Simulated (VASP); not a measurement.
# Sr3Mg (Fm-3m) in VASP: further runs

The runs below take Sr3Mg through single point, with PBEsol.

Program: VASP 6.6.1. These are calculated values, not measurements. Logs are shortened: lines on timing, memory, paths and dates and some standing lists are left out, and cuts for length are marked.

### 1 The cell of the first run

The structure is cubic, space group Fm-3m (No. 225). Conventional cell: a = 8.741 Å, b = 8.741 Å, c = 8.741 Å, α = 90.00°, β = 90.00°, γ = 90.00°. Mg (site symmetry m-3m) has 14 Sr at 3.79 to 4.37 Å within 5.0 Å. Within 5.0 Å of Sr (site symmetry m-3m) lie 8 Sr at 3.79 Å and 6 Mg at 4.37 Å. Within 5.0 Å of Sr (site symmetry -43m) lie 4 Mg at 3.79 Å and 10 Sr at 3.79 to 4.37 Å.

### 2 Single point, PBEsol

Input file INCAR:

```
  ALGO = Normal
  EDIFF = 1E-6
  ENCUT = 520
  GGA = PS
  ISIF = 2
  ISMEAR = -1
  LASPH = True
  LCHARG = False
  LREAL = False
  LWAVE = False
  NBANDS = 24
  NELM = 60
  PREC = Accurate
  SIGMA = 0.1
```

Input file KPOINTS:

```
k-points
0
Gamma
  5 5 5
```

Input file POSCAR:

```
Sr3Mg
1.0
    0.0000000000      4.3705902670      4.3705902670
    4.3705902670      0.0000000000      4.3705902670
    4.3705902670      4.3705902670      0.0000000000
Mg Sr
1 3
Direct
    0.0000000000      0.0000000000      0.0000000000
    0.5000000000      0.5000000000      0.5000000000
    0.2500000000      0.2500000000      0.2500000000
    0.7500000000      0.7500000000      0.7500000000
```

Potentials or basis: VASP PAW PBE potentials, release 64 (Mg, Sr_sv).

Run with:

```sh
$ cat potpaw_PBE.64/Mg/POTCAR potpaw_PBE.64/Sr_sv/POTCAR > POTCAR
$ mpirun -np 1 vasp_std > vasp.out
```

OUTCAR:

```text
EDIFF = 1E-6
   ENCUT = 520
   GGA = PS
   ISIF = 2
   ISMEAR = -1
   LASPH = True
   LREAL = False
   NELM = 60
   PREC = Accurate

 ion  position               nearest neighbor table
   1  0.000  0.000  0.000-   4 3.79   4 3.79   4 3.79   3 3.79   3 3.79   3 3.79   4 3.79   3 3.79
                             2 4.37   2 4.37   2 4.37   2 4.37   2 4.37   2 4.37
   2  0.500  0.500  0.500-   3 3.79   3 3.79   3 3.79   4 3.79   4 3.79   4 3.79   4 3.79   3 3.79
                             1 4.37   1 4.37   1 4.37   1 4.37   1 4.37   1 4.37
   3  0.250  0.250  0.250-   1 3.79   1 3.79   1 3.79   2 3.79   2 3.79   2 3.79   2 3.79   1 3.79
                             4 4.37   4 4.37   4 4.37   4 4.37   4 4.37   4 4.37
   4  0.750  0.750  0.750-   2 3.79   2 3.79   2 3.79   1 3.79   1 3.79   1 3.79   2 3.79   1 3.79
                             3 4.37   3 4.37   3 4.37   3 4.37   3 4.37   3 4.37

  LATTYP: Found a face centered cubic cell.
 ALAT       =     8.7411805340

  Lattice vectors:

 A1 = (   0.0000000000,   4.3705902670,   4.3705902670)
 A2 = (   4.3705902670,   0.0000000000,   4.3705902670)
 A3 = (   4.3705902670,   4.3705902670,   0.0000000000)

Analysis of symmetry for initial positions (statically):
=====================================================================
 Subroutine PRICEL returns:
 Original cell was already a primitive cell.

 Routine SETGRP: Setting up the symmetry group for a
 face centered cubic supercell.

 Subroutine GETGRP returns: Found 48 space group operations
 (whereof 48 operations were pure point group operations)
 out of a pool of 48 trial point group operations.

The static configuration has the point symmetry O_h .

Analysis of symmetry for dynamics (positions and initial velocities):
=====================================================================
 Subroutine PRICEL returns:
 Original cell was already a primitive cell.

 Routine SETGRP: Setting up the symmetry group for a
 face centered cubic supercell.

 Subroutine GETGRP returns: Found 48 space group operations
 (whereof 48 operations were pure point group operations)
 out of a pool of 48 trial point group operations.

The dynamic configuration has the point symmetry O_h .

 Subroutine INISYM returns: Found 48 space group operations
 (whereof 48 operations are pure point group operations),
 and found     1 'primitive' translations

----------------------------------------------------------------------------------------

                                     Primitive cell

  volume of cell :     166.9745

  direct lattice vectors                    reciprocal lattice vectors
     0.000000000  4.370590267  4.370590267    -0.114401024  0.114401024  0.114401024
     4.370590267  0.000000000  4.370590267     0.114401024 -0.114401024  0.114401024
     4.370590267  4.370590267  0.000000000     0.114401024  0.114401024 -0.114401024

  length of vectors
     6.180948031  6.180948031  6.180948031     0.198148385  0.198148385  0.198148385

  position of ions in fractional coordinates (direct lattice)
     0.000000000  0.000000000  0.000000000
     0.500000000  0.500000000  0.500000000
     0.250000000  0.250000000  0.250000000
     0.750000000  0.750000000  0.750000000

  ion indices of the primitive-cell ions
   primitive index   ion index
                 1           1
                 2           2
                 3           3
                 4           4

----------------------------------------------------------------------------------------

 KPOINTS: k-points

Automatic generation of k-mesh.
 Grid dimensions read from file:
 generate k-points for:    5    5    5

 Generating k-lattice:

  Cartesian coordinates                     Fractional coordinates (reciprocal lattice)
    -0.022880205  0.022880205  0.022880205     0.200000000  0.000000000  0.000000000
     0.022880205 -0.022880205  0.022880205     0.000000000  0.200000000  0.000000000
     0.022880205  0.022880205 -0.022880205     0.000000000  0.000000000  0.200000000

  Length of vectors
     0.039629677  0.039629677  0.039629677

  Shift w.r.t. Gamma in fractional coordinates (k-lattice)
     0.000000000  0.000000000  0.000000000

 Subroutine IBZKPT returns following result:
 ===========================================

 Found     10 irreducible k-points:

 Following reciprocal coordinates:
            Coordinates               Weight
  0.000000  0.000000  0.000000      1.000000
  0.200000  0.000000  0.000000      8.000000
  0.400000  0.000000  0.000000      8.000000
  0.200000  0.200000  0.000000      6.000000
  0.400000  0.200000  0.000000     24.000000
 -0.400000  0.200000  0.000000     24.000000
 -0.200000  0.200000  0.000000     12.000000
  0.400000  0.400000  0.000000      6.000000
 -0.400000  0.400000  0.000000     12.000000
 -0.400000  0.400000  0.200000     24.000000
   k-points           NKPTS =     10   k-points in BZ     NKDIM =     10   number of bands    NBANDS=     24
   number of dos      NEDOS =    301   number of ions     NIONS =      4
   total plane-waves  NPLWV = 110592
   dimension x,y,z NGX =    48 NGY =   48 NGZ =   48
   dimension x,y,z NGXF=    96 NGYF=   96 NGZF=   96
   ions per type =               1   3
   NGX,Y,Z   is equivalent  to a cutoff of  12.91, 12.91, 12.91 a.u.
   NGXF,Y,Z  is equivalent  to a cutoff of  25.82, 25.82, 25.82 a.u.
 SYSTEM =  unknown system
   PREC   = accura    normal or accurate (medium, high low for compatibility)
   ISTART =      0    job   : 0-new  1-cont  2-samecut
   ICHARG =      2    charge: 1-file 2-atom 10-const
   ISPIN  =      1    spin polarized calculation?
   LNONCOLLINEAR =      F non collinear calculations
   LSORBIT =      F    spin-orbit coupling
   LASPH  =      T    aspherical Exc in radial PAW
   ENCUT  =  520.0 eV  38.22 Ry    6.18 a.u.  11.49 11.49 11.49*2*pi/ulx,y,z
   NELM   =     60;   NELMIN=  2; NELMDL= -5     # of ELM steps
   EDIFF  = 0.1E-05   stopping-criterion for ELM
   LREAL  =      F    real-space projection
   EDIFFG = 0.1E-04   stopping-criterion for IOM
   NSW    =      0    number of steps for IOM
   IBRION =     -1    ionic relax: 0-MD 1-quasi-New 2-CG
   NFREE  =      0    steps in history (QN), initial steepest desc. (CG)
   ISIF   =      2    stress and relaxation
   ISYM   =      2    0-nonsym 1-usesym 2-fastsym
   POTIM  = 0.5000    time-step for ionic-motion
   TEBEG  =    0.0;   TEEND  =   0.0 temperature during run
   PSTRESS=    0.0 pullay stress
   NELECT =      32.0000    total number of electrons
   NUPDOWN=      -1.0000    fix difference up-down
   EMIN   =  10.00;   EMAX   =-10.00  energy-range for DOS
   EFERMI =   0.00;   METHOD = LEGACY
   ISMEAR =    -1;   SIGMA  =   0.10  broadening in eV -4-tet -1-fermi 0-gaus
   EFERMI_NEDOS =   21; number of points for ismear=-14 and -15
   IALGO  =     38    algorithm
   IMIX   =      4    mixing-type and parameters
     AMIX     =   0.40;   BMIX     =  1.00
     AMIX_MAG =   1.60;   BMIX_MAG =  1.00
  volume/ion in A,a.u.               =      41.74       281.70
  Fermi-wavevector in a.u.,A,eV,Ry     =   0.943861  1.783639 12.121072  0.890874
  Thomas-Fermi vector in A             =   2.071610
   LORBIT       =      0    0 simple, 1 ext, 2 COOP (PROOUT), +10 PAW based schemes
   GGA     = PS    functional components
   LHFCALC =     F    Hartree Fock is set to
   AEXX    =    0.0000 exact exchange contribution
   IVDW    =     0    specifies the selected vdW correction
   LEPSILON=     F    determine dielectric tensor
   LRPA    =     F    only Hartree local field effects (RPA)
 non-spin polarized calculation
  energy-cutoff  :      520.00
  volume of cell :      166.97
 maximum number of plane-waves:      4573
 NGX is ok and might be reduce to    48
   NGX = 23   NGY = 23   NGZ = 23

 number of electron      32.0000000 magnetization

 Free energy of the ion-electron system (eV)
  ---------------------------------------------------
  ext. energy  EPLUGINS =         0.00000000
  ---------------------------------------------------
  free energy    TOTEN  =        -7.11563912 eV

  energy without entropy =       -6.93686261  energy(sigma->0) =       -7.02625086

 E-fermi :   1.9141     XC(G=0):  -7.9769

 val. band max:        1.8907465943   @ k =   0.0000   0.0000   0.0000
 cond. band min:       1.9160515415   @ k =   0.4000   0.2000   0.0000
 fundamental gap:      0.0253049471
 Fermi energy:         1.9140692933

 k-point     1 :       0.0000    0.0000    0.0000
  band No.  band energies     occupation
      1     -34.3828      2.00000
      2     -34.1767      2.00000
      3     -34.1712      2.00000
      4     -16.4733      2.00000
      5     -16.4733      2.00000
      6     -16.4733      2.00000
[... 16 lines left out ...]
     23       5.6912      0.00000
     24       5.6912      0.00000

 k-point     2 :       0.2000    0.0000    0.0000
  band No.  band energies     occupation
      1     -34.3815      2.00000
      2     -34.1770      2.00000
      3     -34.1722      2.00000
      4     -16.4831      2.00000
      5     -16.4831      2.00000
      6     -16.4794      2.00000
[... 16 lines left out ...]
     23       4.8718      0.00000
     24       5.2014      0.00000

 k-point     3 :       0.4000    0.0000    0.0000
  band No.  band energies     occupation
      1     -34.3793      2.00000
      2     -34.1769      2.00000
      3     -34.1745      2.00000
      4     -16.4972      2.00000
      5     -16.4972      2.00000
      6     -16.4784      2.00000
[... 16 lines left out ...]
     23       4.4815      0.00000
     24       4.4815      0.00000
[... 136 lines left out ...]
 k-point     9 :      -0.4000    0.4000    0.0000
  band No.  band energies     occupation
      1     -34.3777      2.00000
      2     -34.1776      2.00000
      3     -34.1754      2.00000
      4     -16.5262      2.00000
      5     -16.5226      2.00000
      6     -16.4469      2.00000
[... 16 lines left out ...]
     23       4.1741      0.00000
     24       5.0430      0.00000

 k-point    10 :      -0.4000    0.4000    0.2000
  band No.  band energies     occupation
      1     -34.3780      2.00000
      2     -34.1771      2.00000
      3     -34.1756      2.00000
      4     -16.5280      2.00000
      5     -16.4971      2.00000
      6     -16.4701      2.00000
[... 16 lines left out ...]
     23       4.2418      0.00000
     24       4.8532      0.00000

------------------------ aborting loop because EDIFF is reached ----------------------------------------

  FORCE on cell =-STRESS in cart. coord.  units (eV):
  Direction    XX          YY          ZZ          XY          YZ          ZX
  --------------------------------------------------------------------------------------
  -------------------------------------------------------------------------------------
  Total        0.1925118      0.1925118      0.1925118      0.0000000     -0.0000000      0.0000000
  in kB        1.8472156      1.8472156      1.8472156      0.0000000     -0.0000000      0.0000000
  external PRESSURE =       1.8472156 kB  Pullay stress =       0.0000000 kB

 VOLUME and BASIS-vectors are now :
 -----------------------------------------------------------------------------
  energy-cutoff  :      520.00
  volume of cell :      166.97
      direct lattice vectors                 reciprocal lattice vectors
     0.000000000  4.370590267  4.370590267    -0.114401024  0.114401024  0.114401024
     4.370590267  0.000000000  4.370590267     0.114401024 -0.114401024  0.114401024
     4.370590267  4.370590267  0.000000000     0.114401024  0.114401024 -0.114401024

 POSITION                                       TOTAL-FORCE (eV/Angst)
 -----------------------------------------------------------------------------------
      0.00000      0.00000      0.00000         0.000000      0.000000      0.000000
      4.37059      4.37059      4.37059         0.000000      0.000000      0.000000
      2.18530      2.18530      2.18530        -0.000000     -0.000000     -0.000000
      6.55589      6.55589      6.55589         0.000000      0.000000      0.000000
 -----------------------------------------------------------------------------------
    total drift:                               -0.000000     -0.000000     -0.000000

  FREE ENERGIE OF THE ION-ELECTRON SYSTEM (eV)
  ---------------------------------------------------
  free  energy   TOTEN  =        -7.1156391177 eV

  energy  without entropy=       -6.9368626052  energy(sigma->0) =       -7.02625086
```

Run time: 50 s. Hardware: 1 thread of Intel Xeon Platinum 8259CL at 2.50GHz (Skylake/Cascade Lake), shared host; peak memory 0.33 GiB.

Results:

```
Free energy            : -7.1156 eV
Pressure               : 0.2 GPa
Band gap on the k mesh : zero (bands 16 and 17 overlap by 0.07 eV)
```

Levels at points of the mesh, in eV from the Fermi level:
```tsv
k point	band 14	band 15	band 16	band 17	band 18	band 19
(0.00, 0.00, 0.00)	-0.02	-0.02	-0.02	0.10	0.10	1.10
```

Caveat: the PAW data sets were made with another functional, which shifts forces and pressure a little.

### 3 Single point, PBEsol

This run uses another cell than the first one, of 42.17 Å³/atom.

Input file INCAR:

```
SYSTEM = Sr3Mg
PREC = Accurate
ENCUT = 520
EDIFF = 1E-6
ISMEAR = -1
SIGMA = 0.1
LREAL = .False.
LASPH = .True.
NELM = 60
ALGO = Normal
ISIF = 2
LWAVE = .False.
LCHARG = .False.
GGA = PS
NBANDS = 24
```

Input file KPOINTS:

```
regular mesh
0
Gamma
  5 5 5
  0 0 0
```

Input file POSCAR:

```
Sr3Mg
1.0
    0.0000000000      4.3852567872      4.3852567872
    4.3852567872      0.0000000000      4.3852567872
    4.3852567872      4.3852567872      0.0000000000
Mg Sr
1 3
Direct
    0.0000000000      0.0000000000      0.0000000000
    0.5000000000      0.5000000000      0.5000000000
    0.2500000000      0.2500000000      0.2500000000
    0.7500000000      0.7500000000      0.7500000000
```

Potentials or basis: VASP PAW PBE potentials, release 64 (Mg, Sr_sv).

Run with:

```sh
$ cat potpaw_PBE.64/Mg/POTCAR potpaw_PBE.64/Sr_sv/POTCAR > POTCAR
$ mpirun -np 1 vasp_std > vasp.out
```

It took 65 s on 1 thread of Intel Xeon Platinum 8259CL at 2.50GHz (Skylake/Cascade Lake), shared host; peak memory 0.32 GiB.

Results (log left out):

```yaml
Free_energy: -7.1168 eV
Pressure: 0.0 GPa
Band_gap_on_the_k_mesh: zero (bands 16 and 17 overlap by 0.07 eV)
```

Levels at points of the mesh, in eV from the Fermi level:
```csv
k point,band 12,band 13,band 14,band 15,band 16,band 17,band 18,band 19,band 20,band 21
"(0.00, 0.00, 0.00)",-18.06,-4.26,-0.02,-0.02,-0.02,0.12,0.12,1.09,1.09,1.09
```

Caveat: the PAW data sets were made with another functional, which shifts forces and pressure a little.

### 4 Single point, PBEsol

This run uses another cell than the first one, of 42.59 Å³/atom.

Input file INCAR:

```
SYSTEM = Sr3Mg
  PREC = Accurate
  ENCUT = 520
  EDIFF = 1E-6
  ISMEAR = -1
  SIGMA = 0.1
  LREAL = .FALSE.
  LASPH = .TRUE.
  NELM = 100
  ALGO = Normal
  ISIF = 2
  LWAVE = .FALSE.
  LCHARG = .FALSE.
  GGA = PS
  NBANDS = 24
```

Input file KPOINTS:

```
Automatic mesh
0
G
  5 5 5
  0 0 0
```

Input file POSCAR:

```
Sr3Mg
1.0
    0.0000000000      4.3998258536      4.3998258536
    4.3998258536      0.0000000000      4.3998258536
    4.3998258536      4.3998258536      0.0000000000
Mg Sr
1 3
Direct
    0.0000000000      0.0000000000      0.0000000000
    0.5000000000      0.5000000000      0.5000000000
    0.2500000000      0.2500000000      0.2500000000
    0.7500000000      0.7500000000      0.7500000000
```

Run with:

```sh
$ cat potpaw_PBE.64/Mg/POTCAR potpaw_PBE.64/Sr_sv/POTCAR > POTCAR
$ mpirun -np 1 vasp_std > vasp.out
```

It took 66 s on 1 thread of Intel Xeon Platinum 8259CL at 2.50GHz (Skylake/Cascade Lake), shared host; peak memory 0.32 GiB.

Results (log left out):

```yaml
Free_energy: -7.1164 eV
Pressure: -0.1 GPa
Band_gap_on_the_k_mesh: zero (bands 16 and 17 overlap by 0.06 eV)
```

Levels at points of the mesh, in eV from the Fermi level:
| k point | band 13 | band 14 | band 15 | band 16 | band 17 | band 18 | band 19 | band 20 |
| --- | --- | --- | --- | --- | --- | --- | --- | --- |
| (0.00, 0.00, 0.00) | -4.24 | -0.01 | -0.01 | -0.01 | 0.13 | 0.13 | 1.08 | 1.08 |

Caveat: the PAW data sets were made with another functional, which shifts forces and pressure a little.

### 5 The runs side by side

```tsv
cell	gap on the mesh (eV)	pressure (GPa)
a = 6.181 Å, angles 60.0°, 4 atoms	none	0.2
a = 6.202 Å, angles 60.0°, 4 atoms	none	0.0
a = 6.222 Å, angles 60.0°, 4 atoms	none	-0.1
```

Alike in all rows: task single point; level PBEsol; potentials or basis VASP PAW PBE potentials, release 64 (Mg, Sr_sv); no spin polarisation; k mesh 5 × 5 × 5; cutoff (eV) 520; smearing fermi-dirac 0.1 eV.

Caveats: the PAW data sets were made with another functional, which shifts forces and pressure a little.

Total energies depend on the potentials used, so only differences within one code and one set of settings carry meaning.

The gap in the log of VASP goes by the Fermi energy; the results here count the filled bands.